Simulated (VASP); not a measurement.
Data:

```
Nb3Sn
1.0
    5.21689     0.00000     0.00000
    0.00000     5.21689     0.00000
    0.00000     0.00000     5.21689
Nb Sn
6 2
Direct
  0.25000   0.00000   0.50000
  0.50000   0.25000   0.00000
  0.50000   0.75000   0.00000
  0.75000   0.00000   0.50000
  0.00000   0.50000   0.75000
  0.00000   0.50000   0.25000
  0.50000   0.50000   0.50000
  0.00000   0.00000   0.00000
```

The numbers are results of LDA (Ceperley-Alder, Perdew-Zunger), VASP's LDA PAW potentials (set 64) (plane waves; VASP), not measurements. Run with 400 eV cut-off, 7×7×7 Γ-centred mesh, tetrahedra with Blöchl corrections, potentials Nb_sv Sn_d.

Unless said otherwise, spin-orbit coupling is left out, though it shifts the bands of the heavy elements here.

Problem. Tabulate the total density of states (states/eV per cell) against energy (eV; zero at the valence-band maximum or, without a gap, the Fermi level).

Solution. 
```
E (eV) | DOS (states/eV)
    -9.98 |  0.00
    -9.77 |  0.00
    -9.56 |  0.00
    -9.25 | # 0.41
    -9.04 | ## 0.68
    -8.83 | ## 1.00
    -8.62 | ### 1.54
    -8.41 | ##### 2.12
    -8.20 | ########## 4.40
    -7.89 | ###### 2.59
    -7.68 |  0.06
    -7.47 |  0.00
    -7.26 |  0.00
    -7.05 |  0.00
    -6.74 |  0.00
    -6.53 |  0.00
    -6.32 |  0.00
    -6.12 |  0.00
    -5.91 |  0.00
    -5.59 |  0.00
    -5.38 |  0.00
    -5.17 |  0.00
    -4.97 | # 0.23
    -4.76 | ### 1.22
    -4.55 | ############## 6.15
    -4.24 | ######### 4.11
    -4.03 | ##### 2.18
    -3.82 | #### 1.67
    -3.61 | ############## 6.56
    -3.40 | ############# 5.74
    -3.09 | ############## 6.35
    -2.88 | ################# 7.92
    -2.67 | ################ 7.38
    -2.46 | ######### 3.98
    -2.25 | ########### 4.98
    -1.94 | ############################# 13.1
    -1.73 | ########################### 12.5
    -1.52 | ################ 7.41
    -1.31 | ################## 7.95
    -1.10 | ############# 5.77
    -0.89 | ###### 2.62
    -0.58 | ############################## 13.6
    -0.37 | ####################### 10.3
    -0.16 | ########################### 12.4
     0.05 | ############################# 13.3
     0.26 | ##### 2.28
     0.57 | ##### 2.35
     0.78 | ####### 3.12
     0.99 | ######### 3.98
     1.20 | ########## 4.45
     1.40 | ######### 4.09
     1.72 | ########## 4.69
     1.93 | ############ 5.58
     2.13 | ############## 6.20
     2.34 | ################ 7.45
     2.55 | ############### 7.00
     2.76 | ################### 8.64
     3.08 | ##################### 9.74
     3.28 | ############## 6.28
     3.49 | #### 1.82
```
Within 2 eV below the Fermi level the largest weight inside VASP's projection spheres is Nb d.

The compound is Nb3Sn in the A15 structure. It was relaxed first.
